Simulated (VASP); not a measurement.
# TiAs in VASP: further runs

TiAs is run at these levels: PBE, LDA; tasks: single point.

All numbers are computed with VASP 6.6.1; they aren't measurements. Logs are shortened: lines on timing, memory, paths and dates and some standing lists are left out, and cuts for length are marked.

**1. The cell of the first run**

It takes space group F-43m (No. 216, cubic). Conventional cell: a = 5.837 Å, b = 5.837 Å, c = 5.837 Å, α = 90.00°, β = 90.00°, γ = 90.00°. Within 3.3 Å of Ti (site symmetry -43m) lie 4 As at 2.53 Å. As (site symmetry -43m) has 4 Ti at 2.53 Å within 3.3 Å.

**2. Single point, PBE (24.86 Å³/atom)**

Input file INCAR:

```
ALGO = Normal
EDIFF = 1E-6
ENCUT = 500
GGA = PE
GGA_COMPAT = False
ISIF = 2
ISMEAR = 0
LASPH = True
LCHARG = False
LREAL = False
LWAVE = False
NBANDS = 16
NELM = 120
PREC = Accurate
SIGMA = 0.05
```

Input file KPOINTS:

```
k-points
0
Gamma
  12 12 12
```

Input file POSCAR:

```
TiAs
1.0
    0.0000000000      2.9186845560      2.9186845560
    2.9186845560      0.0000000000      2.9186845560
    2.9186845560      2.9186845560      0.0000000000
Ti As
1 1
Direct
    0.0000000000      0.0000000000      0.0000000000
    0.2500000000      0.2500000000      0.2500000000
```

Potentials or basis: VASP PAW PBE potentials, release 64 (Ti_sv, As).

Launch:

```sh
$ cat potpaw_PBE.64/Ti_sv/POTCAR potpaw_PBE.64/As/POTCAR > POTCAR
$ mpirun -np 1 vasp_std > vasp.out
```

OUTCAR:

```text
EDIFF = 1E-6
   ENCUT = 500
   GGA = PE
   ISIF = 2
   ISMEAR = 0
   LASPH = True
   LREAL = False
   NELM = 120
   PREC = Accurate

 ion  position               nearest neighbor table
   1  0.000  0.000  0.000-   2 2.53   2 2.53   2 2.53   2 2.53
   2  0.250  0.250  0.250-   1 2.53   1 2.53   1 2.53   1 2.53

  LATTYP: Found a face centered cubic cell.
 ALAT       =     5.8373691120

  Lattice vectors:

 A1 = (   0.0000000000,   2.9186845560,   2.9186845560)
 A2 = (   2.9186845560,   0.0000000000,   2.9186845560)
 A3 = (   2.9186845560,   2.9186845560,   0.0000000000)

Analysis of symmetry for initial positions (statically):
=====================================================================
 Subroutine PRICEL returns:
 Original cell was already a primitive cell.

 Routine SETGRP: Setting up the symmetry group for a
 face centered cubic supercell.

 Subroutine GETGRP returns: Found 24 space group operations
 (whereof 24 operations were pure point group operations)
 out of a pool of 48 trial point group operations.

The static configuration has the point symmetry T_d .

Analysis of symmetry for dynamics (positions and initial velocities):
=====================================================================
 Subroutine PRICEL returns:
 Original cell was already a primitive cell.

 Routine SETGRP: Setting up the symmetry group for a
 face centered cubic supercell.

 Subroutine GETGRP returns: Found 24 space group operations
 (whereof 24 operations were pure point group operations)
 out of a pool of 48 trial point group operations.

The dynamic configuration has the point symmetry T_d .

 Subroutine INISYM returns: Found 24 space group operations
 (whereof 24 operations are pure point group operations),
 and found     1 'primitive' translations

----------------------------------------------------------------------------------------

                                     Primitive cell

  volume of cell :      49.7269

  direct lattice vectors                    reciprocal lattice vectors
     0.000000000  2.918684556  2.918684556    -0.171310051  0.171310051  0.171310051
     2.918684556  0.000000000  2.918684556     0.171310051 -0.171310051  0.171310051
     2.918684556  2.918684556  0.000000000     0.171310051  0.171310051 -0.171310051

  length of vectors
     4.127643283  4.127643283  4.127643283     0.296717712  0.296717712  0.296717712

  position of ions in fractional coordinates (direct lattice)
     0.000000000  0.000000000  0.000000000
     0.250000000  0.250000000  0.250000000

  ion indices of the primitive-cell ions
   primitive index   ion index
                 1           1
                 2           2

----------------------------------------------------------------------------------------

 KPOINTS: k-points

Automatic generation of k-mesh.
 Grid dimensions read from file:
 generate k-points for:   12   12   12

 Generating k-lattice:

  Cartesian coordinates                     Fractional coordinates (reciprocal lattice)
    -0.014275838  0.014275838  0.014275838     0.083333333  0.000000000  0.000000000
     0.014275838 -0.014275838  0.014275838     0.000000000  0.083333333  0.000000000
     0.014275838  0.014275838 -0.014275838     0.000000000  0.000000000  0.083333333

  Length of vectors
     0.024726476  0.024726476  0.024726476

  Shift w.r.t. Gamma in fractional coordinates (k-lattice)
     0.000000000  0.000000000  0.000000000

 Subroutine IBZKPT returns following result:
 ===========================================

 Found     72 irreducible k-points:

 Following reciprocal coordinates:
            Coordinates               Weight
  0.000000  0.000000  0.000000      1.000000
  0.083333  0.000000  0.000000      8.000000
  0.166667  0.000000  0.000000      8.000000
  0.250000  0.000000  0.000000      8.000000
  0.333333  0.000000  0.000000      8.000000
  0.416667  0.000000  0.000000      8.000000
[... 16 lines left out ...]
  0.500000  0.166667  0.000000     24.000000
 -0.416667  0.166667  0.000000     24.000000
 [... further k-points ...]
   k-points           NKPTS =     72   k-points in BZ     NKDIM =     72   number of bands    NBANDS=     16
   number of dos      NEDOS =    301   number of ions     NIONS =      2
   total plane-waves  NPLWV =  27000
   dimension x,y,z NGX =    30 NGY =   30 NGZ =   30
   dimension x,y,z NGXF=    60 NGYF=   60 NGZF=   60
   ions per type =               1   1
   NGX,Y,Z   is equivalent  to a cutoff of  12.08, 12.08, 12.08 a.u.
   NGXF,Y,Z  is equivalent  to a cutoff of  24.17, 24.17, 24.17 a.u.
 SYSTEM =  unknown system
   PREC   = accura    normal or accurate (medium, high low for compatibility)
   ISTART =      0    job   : 0-new  1-cont  2-samecut
   ICHARG =      2    charge: 1-file 2-atom 10-const
   ISPIN  =      1    spin polarized calculation?
   LNONCOLLINEAR =      F non collinear calculations
   LSORBIT =      F    spin-orbit coupling
   LASPH  =      T    aspherical Exc in radial PAW
   ENCUT  =  500.0 eV  36.75 Ry    6.06 a.u.   7.53  7.53  7.53*2*pi/ulx,y,z
   NELM   =    120;   NELMIN=  2; NELMDL= -5     # of ELM steps
   EDIFF  = 0.1E-05   stopping-criterion for ELM
   LREAL  =      F    real-space projection
   EDIFFG = 0.1E-04   stopping-criterion for IOM
   NSW    =      0    number of steps for IOM
   IBRION =     -1    ionic relax: 0-MD 1-quasi-New 2-CG
   NFREE  =      0    steps in history (QN), initial steepest desc. (CG)
   ISIF   =      2    stress and relaxation
   ISYM   =      2    0-nonsym 1-usesym 2-fastsym
   POTIM  = 0.5000    time-step for ionic-motion
   TEBEG  =    0.0;   TEEND  =   0.0 temperature during run
   PSTRESS=    0.0 pullay stress
   NELECT =      17.0000    total number of electrons
   NUPDOWN=      -1.0000    fix difference up-down
   EMIN   =  10.00;   EMAX   =-10.00  energy-range for DOS
   EFERMI =   0.00;   METHOD = LEGACY
   ISMEAR =     0;   SIGMA  =   0.05  broadening in eV -4-tet -1-fermi 0-gaus
   EFERMI_NEDOS =   21; number of points for ismear=-14 and -15
   IALGO  =     38    algorithm
   IMIX   =      4    mixing-type and parameters
     AMIX     =   0.40;   BMIX     =  1.00
     AMIX_MAG =   1.60;   BMIX_MAG =  1.00
  volume/ion in A,a.u.               =      24.86       167.79
  Fermi-wavevector in a.u.,A,eV,Ry     =   1.144706  2.163181 17.828421  1.310352
  Thomas-Fermi vector in A             =   2.281397
   LORBIT       =      0    0 simple, 1 ext, 2 COOP (PROOUT), +10 PAW based schemes
   GGA     = PE    functional components
   LHFCALC =     F    Hartree Fock is set to
   AEXX    =    0.0000 exact exchange contribution
   IVDW    =     0    specifies the selected vdW correction
   LEPSILON=     F    determine dielectric tensor
   LRPA    =     F    only Hartree local field effects (RPA)
 non-spin polarized calculation
 Gauss-broadening in eV      SIGMA  =   0.05
  energy-cutoff  :      500.00
  volume of cell :       49.73
 maximum number of plane-waves:      1283
   NGX = 15   NGY = 15   NGZ = 15

 number of electron      17.0000003 magnetization

 Free energy of the ion-electron system (eV)
  ---------------------------------------------------
  ext. energy  EPLUGINS =         0.00000000
  ---------------------------------------------------
  free energy    TOTEN  =       -13.06048352 eV

  energy without entropy =      -13.05759432  energy(sigma->0) =      -13.05903892

 E-fermi :   4.3240     XC(G=0):  -9.3425

 val. band max:        4.3124845267   @ k =   0.3333   0.1667   0.0000
 cond. band min:       4.3254428799   @ k =  -0.2500   0.3333   0.0833
 fundamental gap:      0.0129583532
 Fermi energy:         4.3240232193

 k-point     1 :       0.0000    0.0000    0.0000
  band No.  band energies     occupation
      1     -53.3872      2.00000
      2     -29.6322      2.00000
      3     -29.6322      2.00000
      4     -29.6322      2.00000
      5      -7.0107      2.00000
      6       1.8759      2.00000
[... 8 lines left out ...]
     15      11.4907      0.00000
     16      11.4907      0.00000

 k-point     2 :       0.0833    0.0000    0.0000
  band No.  band energies     occupation
      1     -53.3871      2.00000
      2     -29.6338      2.00000
      3     -29.6325      2.00000
      4     -29.6325      2.00000
      5      -6.9608      2.00000
      6       1.7402      2.00000
[... 8 lines left out ...]
     15      11.4715      0.00000
     16      11.6300      0.00000

 k-point     3 :       0.1667    0.0000    0.0000
  band No.  band energies     occupation
      1     -53.3869      2.00000
      2     -29.6381      2.00000
      3     -29.6331      2.00000
      4     -29.6331      2.00000
      5      -6.8201      2.00000
      6       1.4058      2.00000
[... 8 lines left out ...]
     15      11.4306      0.00000
     16      11.9393      0.00000

 k-point     4 :       0.2500    0.0000    0.0000
  band No.  band energies     occupation
      1     -53.3865      2.00000
      2     -29.6439      2.00000
      3     -29.6340      2.00000
      4     -29.6340      2.00000
      5      -6.6162      2.00000
      6       1.0058      2.00000
[... 8 lines left out ...]
     15      11.5304      0.00000
     16      12.1754      0.00000

 k-point     5 :       0.3333    0.0000    0.0000
  band No.  band energies     occupation
      1     -53.3862      2.00000
      2     -29.6497      2.00000
      3     -29.6349      2.00000
      4     -29.6349      2.00000
      5      -6.3965      2.00000
      6       0.6446      2.00000
[... 8 lines left out ...]
     15      11.9240      0.00000
     16      12.2167      0.00000

 k-point     6 :       0.4167    0.0000    0.0000
  band No.  band energies     occupation
      1     -53.3859      2.00000
      2     -29.6539      2.00000
      3     -29.6356      2.00000
      4     -29.6356      2.00000
      5      -6.2235      2.00000
      6       0.3937      2.00000
[... 8 lines left out ...]
     15      12.1730      0.00000
     16      12.1730      0.00000

 k-point     7 :       0.5000    0.0000    0.0000
  band No.  band energies     occupation
      1     -53.3858      2.00000
      2     -29.6554      2.00000
      3     -29.6358      2.00000
      4     -29.6358      2.00000
      5      -6.1572      2.00000
      6       0.3034      2.00000
[... 8 lines left out ...]
     15      12.1487      0.00000
     16      12.1487      0.00000

 k-point     8 :       0.0833    0.0833    0.0000
  band No.  band energies     occupation
      1     -53.3871      2.00000
      2     -29.6338      2.00000
      3     -29.6328      2.00000
      4     -29.6328      2.00000
      5      -6.9441      2.00000
      6       1.7077      2.00000
[... 8 lines left out ...]
     15      11.2187      0.00000
     16      11.8080      0.00000

 k-point     9 :       0.1667    0.0833    0.0000
  band No.  band energies     occupation
      1     -53.3869      2.00000
      2     -29.6370      2.00000
      3     -29.6335      2.00000
      4     -29.6333      2.00000
      5      -6.8336      2.00000
      6       1.4563      2.00000
[... 8 lines left out ...]
     15      11.1623      0.00000
     16      11.9813      0.00000
[... 172 lines left out ...]
 k-point    19 :       0.1667    0.1667    0.0000
  band No.  band energies     occupation
      1     -53.3867      2.00000
      2     -29.6381      2.00000
      3     -29.6344      2.00000
      4     -29.6344      2.00000
      5      -6.7565      2.00000
      6       1.3156      2.00000
[... 8 lines left out ...]
     15      10.8328      0.00000
     16      12.5580      0.00000

 k-point    20 :       0.2500    0.1667    0.0000
  band No.  band energies     occupation
      1     -53.3865      2.00000
      2     -29.6419      2.00000
      3     -29.6354      2.00000
      4     -29.6353      2.00000
      5      -6.6035      2.00000
      6       1.0623      2.00000
[... 8 lines left out ...]
     15      10.9273      0.00000
     16      12.4071      0.00000

 k-point    21 :       0.3333    0.1667    0.0000
  band No.  band energies     occupation
      1     -53.3862      2.00000
      2     -29.6467      2.00000
      3     -29.6364      2.00000
      4     -29.6363      2.00000
      5      -6.4078      2.00000
      6       0.8066      2.00000
[... 8 lines left out ...]
     15      11.2912      0.00000
     16      12.0684      0.00000

 k-point    22 :       0.4167    0.1667    0.0000
  band No.  band energies     occupation
      1     -53.3859      2.00000
      2     -29.6510      2.00000
      3     -29.6378      2.00000
      4     -29.6370      2.00000
      5      -6.2189      2.00000
      6       0.6172      2.00000
[... 8 lines left out ...]
     15      11.5589      0.00000
     16      12.4444      0.00000

 k-point    23 :       0.5000    0.1667    0.0000
  band No.  band energies     occupation
      1     -53.3857      2.00000
      2     -29.6536      2.00000
      3     -29.6390      2.00000
      4     -29.6371      2.00000
      5      -6.0942      2.00000
      6       0.5287      2.00000
[... 8 lines left out ...]
     15      11.5783      0.00000
     16      12.8164      0.00000

 k-point    24 :      -0.4167    0.1667    0.0000
  band No.  band energies     occupation
      1     -53.3857      2.00000
      2     -29.6538      2.00000
      3     -29.6396      2.00000
      4     -29.6367      2.00000
      5      -6.0772      2.00000
      6       0.5448      2.00000
[... 8 lines left out ...]
     15      11.5356      0.00000
     16      12.6720      0.00000

 [... further k-points ...]
[... 5 lines left out ...]
  --------------------------------------------------------------------------------------
  -------------------------------------------------------------------------------------
  Total       -0.7756670     -0.7756670     -0.7756670      0.0000000      0.0000000      0.0000000
  in kB      -24.9916199    -24.9916199    -24.9916199      0.0000000      0.0000000      0.0000000
  external PRESSURE =     -24.9916199 kB  Pullay stress =       0.0000000 kB

 VOLUME and BASIS-vectors are now :
 -----------------------------------------------------------------------------
  energy-cutoff  :      500.00
  volume of cell :       49.73
      direct lattice vectors                 reciprocal lattice vectors
     0.000000000  2.918684556  2.918684556    -0.171310051  0.171310051  0.171310051
     2.918684556  0.000000000  2.918684556     0.171310051 -0.171310051  0.171310051
     2.918684556  2.918684556  0.000000000     0.171310051  0.171310051 -0.171310051

 POSITION                                       TOTAL-FORCE (eV/Angst)
 -----------------------------------------------------------------------------------
      0.00000      0.00000      0.00000         0.000000      0.000000      0.000000
      1.45934      1.45934      1.45934        -0.000000     -0.000000     -0.000000
 -----------------------------------------------------------------------------------
    total drift:                                0.000000      0.000000      0.000000

  FREE ENERGIE OF THE ION-ELECTRON SYSTEM (eV)
  ---------------------------------------------------
  free  energy   TOTEN  =       -13.0604835244 eV

  energy  without entropy=      -13.0575943220  energy(sigma->0) =      -13.05903892
```

Run time: 67 s. Hardware: 1 thread of Intel Xeon 8481C, shared host; peak memory 0.2 GiB.

What came out:

```yaml
Free_energy: -13.0605 eV
Pressure: -2.5 GPa
Band_gap_on_the_k_mesh: zero (an odd number of electrons rules out a gap without spin polarisation)
```

Caveat: an odd number of electrons without spin polarisation forces a metal; a magnetic or distorted state may lie lower.

(Part 1 of 2 ends here.)

The gap in the log of VASP goes by the Fermi energy; the results here count the filled bands.